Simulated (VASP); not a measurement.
The system is LiGeN.

```
CELL_PARAMETERS angstrom
5.21610 -3.01217 0.00000
5.21610 3.01217 0.00000
-0.02908 0.00000 9.45979
ATOMIC_POSITIONS crystal
Li 0.42217 0.42217 0.00515
Li 0.42217 0.42217 0.50515
Li 0.42217 0.92217 0.00515
Li 0.42217 0.92217 0.50515
Li 0.92217 0.42217 0.00515
Li 0.92217 0.42217 0.50515
Li 0.92217 0.92217 0.00515
Li 0.92217 0.92217 0.50515
Ge 0.08794 0.08794 0.26514
Ge 0.08794 0.08794 0.76514
Ge 0.08794 0.58795 0.26514
Ge 0.08794 0.58795 0.76514
Ge 0.58795 0.08794 0.26514
Ge 0.58795 0.08794 0.76514
Ge 0.58795 0.58795 0.26514
Ge 0.58795 0.58795 0.76514
N 0.25490 0.25490 0.37151
N 0.25490 0.25490 0.87151
N 0.25490 0.75490 0.37151
N 0.25490 0.75490 0.87151
N 0.75490 0.25490 0.37151
N 0.75490 0.25490 0.87151
N 0.75490 0.75490 0.37151
N 0.75490 0.75490 0.87151
```

The cell was built by a generator and needn't be a form met in nature.

```yaml
Program: VASP 6.6.1
Task: phonon dispersion
Functional: PBE
Potentials_or_basis: VASP PAW PBE potentials, release 64 (Li_sv, Ge_d, N)
Cutoff: 520 eV
k_mesh: 3 × 3 × 2
Occupations: gaussian, width 0.03 eV
Spin: no spin polarisation
Long-range_dipole_term: yes
Supercell_matrix: "[2, 0, 0, 0, 2, 0, 0, 0, 2]"
Further_INCAR_settings: LREAL = Auto; ALGO = Normal; EDIFF = 1e-07; IBRION = 6; POTIM = 0.015; NSW = 1
```

Task: Is this structure dynamically stable at this level, and how far does the spectrum reach?

Result: No: the interpolated spectrum has imaginary modes, down to 20i cm⁻¹ near q = (0.07, 0.00, 0.00). The highest frequency is 625 cm⁻¹.

Phonon frequencies at the corners of the path (cm⁻¹, interpolated; i marks imaginary ones):
```
point                          frequencies
    Γ        0 0 0 214 219 393 420 517 602
    Y  156 174 216 246 343 382 441 487 586
    F  107 113 174 223 289 391 429 529 554
    L  155 157 237 250 334 372 440 486 572
    I  157 173 232 322 326 336 476 512 516
   I1  157 173 232 322 326 336 476 512 516
    Z    41 42 119 215 217 422 422 472 625
   F1  107 113 174 223 289 391 429 529 554
   X1  165 179 213 267 341 374 459 485 573
    X  165 179 213 267 341 374 459 485 573
    N  155 157 237 249 334 374 440 486 572
    M  157 174 216 245 346 380 441 487 586
```

A q mesh this small can miss soft modes between its points.

Caveat: the k mesh is coarse (spacing up to 0.40 Å⁻¹), so the values aren't converged; some modes are imaginary.

Timing: the VASP run behind this took 50 min of wall time on 8 MPI ranks of Intel Xeon Platinum 8375C (Ice Lake). Launch command: `mpirun -np 8 vasp_std > vasp.out`. The host was shared with other jobs, which can slow a run.
